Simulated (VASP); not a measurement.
The cell holds one BaF2 (fluorite) (110) slab, with vacuum along c, ions free to move until forces fall under 0.03 eV/Å, no reconstruction beyond this cell, dipole correction on. Ionisation potential and electron affinity count from the cell's own band edges, surface states included.

Consider the following.

```
BaF2
1.0
    4.44662     0.00000     0.00000
    0.00000     6.28847     0.00000
    0.00000     0.00000    28.55388
Ba F
6 12
Direct
  0.00000   0.00000   0.30999
  0.50000   0.50000   0.37945
  0.00000   0.00000   0.46227
  0.50000   0.50000   0.53773
  0.00000   0.00000   0.62055
  0.50000   0.50000   0.69001
  0.50000   0.23291   0.30625
  0.00000   0.24894   0.38284
  0.00000   0.75106   0.38284
  0.50000   0.76709   0.30625
  0.50000   0.25063   0.46026
  0.00000   0.24937   0.53974
  0.00000   0.75063   0.53974
  0.50000   0.74937   0.46026
  0.50000   0.25106   0.61716
  0.00000   0.26709   0.69375
  0.00000   0.73291   0.69375
  0.50000   0.74894   0.61716
```

Computed with PBE GGA, VASP's PBE PAW potentials (set 64) (plane waves; VASP). Run with 450 eV cut-off, 5×3×1 Γ-centred mesh, Gaussian smearing of 0.050 eV, potentials Ba_sv F.

Slab and bulk use different k-meshes, so the surface energy is good to a few per cent at best. Unless said otherwise, spin-orbit coupling is left out, though it shifts the bands of the heavy elements here.

Q: Predict its surface energy, ionisation potential, electron affinity, band gap (on the k-mesh).

A: 
The surface energy comes out as 0.42 J/m², the ionisation potential is 6.33 eV and the electron affinity comes out as 0.86 eV. The band gap (on the k-mesh) comes out as 5.47 eV.

The cell is a thin slab with vacuum, built from BaF2 (fluorite): (110) face.
